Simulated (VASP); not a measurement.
Calculation: PW91 GGA, VASP's PBE PAW potentials (set 64) (plane waves; VASP 6.6.1).

VASP ran on this input.

File KPOINTS:
```
Regular mesh
0
Gamma
7 7 7
```

**POSCAR**
```
Mg2Sn
1
   -0.0000000000     3.4066570987     3.4066570987
    3.4066570987    -0.0000000000     3.4066570987
    3.4066570987     3.4066570987     0.0000000000
Mg Sn
2 1
Direct
  0.2500000000   0.2500000000   0.2500000000
  0.7500000000   0.7500000000   0.7500000000
  1.0000000000   0.0000000000   1.0000000000
```

INCAR:
```
NSW  =  60   ! most ionic steps
EDIFF  =  1E-6   ! SCF stop (eV)
LCHARG  =  .FALSE.
PREC  =  Accurate
NELM  =  100   ! most electronic steps
SIGMA  =  0.1   ! width (eV)
LMAXMIX  =  4
GGA  =  91   ! PW91
ISMEAR  =  1   ! Methfessel-Paxton
LREAL  =  .FALSE.   ! projection in real space or not
ALGO  =  Normal
LWAVE  =  .FALSE.
ISIF  =  3
LASPH  =  .TRUE.
EDIFFG  =  -0.02   ! ionic stop
ENCUT  =  520   ! plane-wave cut-off (eV)
SYSTEM  =  Mg2Sn
IBRION  =  2   ! conjugate gradients
```

POTCAR, in this order: Mg Sn_d (PBE.64 set). Program: vasp_std.

The run wrote:

**OSZICAR**
```
       N       E                     dE             d eps       ncg     rms          rms(c)
DAV:   1     0.879955150200E+02    0.87996E+02   -0.84986E+03   520   0.144E+03
DAV:   2    -0.986769306952E+00   -0.88982E+02   -0.87276E+02   545   0.308E+02
DAV:   3    -0.761135650783E+01   -0.66246E+01   -0.65447E+01   665   0.819E+01
DAV:   4    -0.777998322516E+01   -0.16863E+00   -0.16859E+00   616   0.142E+01
DAV:   5    -0.778609379238E+01   -0.61106E-02   -0.61103E-02   756   0.252E+00    0.329E+00
DAV:   6    -0.754390137320E+01    0.24219E+00   -0.27033E-01   625   0.222E+00    0.182E+00
DAV:   7    -0.748050180223E+01    0.63400E-01   -0.23384E-01   625   0.343E+00    0.458E-01
DAV:   8    -0.748205480075E+01   -0.15530E-02   -0.15820E-02   620   0.165E+00    0.160E-01
DAV:   9    -0.748217091317E+01   -0.11611E-03   -0.19003E-03   655   0.554E-01    0.429E-02
DAV:  10    -0.748212733237E+01    0.43581E-04   -0.17971E-04   612   0.846E-02    0.172E-02
DAV:  11    -0.748213467161E+01   -0.73392E-05   -0.42193E-05   580   0.629E-02    0.124E-02
DAV:  12    -0.748213462393E+01    0.47685E-07   -0.15884E-06   532   0.147E-02
   1 F= -.74821346E+01 E0= -.74823231E+01  d E =-.748213E+01
       N       E                     dE             d eps       ncg     rms          rms(c)
DAV:   1    -0.748450938563E+01   -0.23747E-02   -0.44687E-02   650   0.353E+00    0.239E-01
DAV:   2    -0.748273894319E+01    0.17704E-02   -0.33876E-03   640   0.972E-01    0.106E-01
DAV:   3    -0.748239173221E+01    0.34721E-03   -0.90356E-04   655   0.480E-01    0.209E-02
DAV:   4    -0.748237230782E+01    0.19424E-04   -0.40282E-05   559   0.611E-02    0.602E-03
DAV:   5    -0.748237108713E+01    0.12207E-05   -0.23585E-06   576   0.131E-02    0.229E-03
DAV:   6    -0.748237146859E+01   -0.38146E-06   -0.84116E-07   280   0.151E-02
   2 F= -.74823715E+01 E0= -.74825794E+01  d E =-.236845E-03
```

OUTCAR:
```
------------------------ aborting loop because EDIFF is reached ----------------------------------------
  FORCE on cell =-STRESS in cart. coord.  units (eV):
  Direction    XX          YY          ZZ          XY          YZ          ZX
  --------------------------------------------------------------------------------------
  Total       -0.0289676     -0.0289676     -0.0289676     -0.0000000     -0.0000000      0.0000000
  in kB       -0.5890784     -0.5890784     -0.5890784     -0.0000000     -0.0000000      0.0000000
  external PRESSURE =      -0.5890784 kB  Pullay stress =       0.0000000 kB
  volume of cell :       78.79
      direct lattice vectors                 reciprocal lattice vectors
     0.000000000  3.402568772  3.402568772    -0.146947801  0.146947801  0.146947801
     3.402568772  0.000000000  3.402568772     0.146947801 -0.146947801  0.146947801
     3.402568772  3.402568772 -0.000000000     0.146947801  0.146947801 -0.146947801
  FREE ENERGIE OF THE ION-ELECTRON SYSTEM (eV)
  ---------------------------------------------------
  free  energy   TOTEN  =        -7.4823714686 eV

  energy  without entropy=       -7.4829952654  energy(sigma->0) =       -7.48257940

 reached required accuracy - stopping structural energy minimisation
```
(Selected blocks of OUTCAR.)

**CONTCAR**
```
Mg2Sn
   1.00000000000000
     0.0000000000000000    3.4025687724587605    3.4025687724587605
     3.4025687724587605    0.0000000000000000    3.4025687724587605
     3.4025687724587605    3.4025687724587605   -0.0000000000000000
  Mg              Sn
     2     1
Direct
     0.2500000000000000    0.2500000000000000    0.2500000000000000
     0.7500000000000000    0.7500000000000000    0.7500000000000000
     0.0000000000000000    0.0000000000000000    1.0000000000000000
```

The compound is Mg2Sn in the antifluorite structure. This run relaxes it. Symmetry was kept, so distortions that lower it aren't found. The start is the result of an earlier pass.
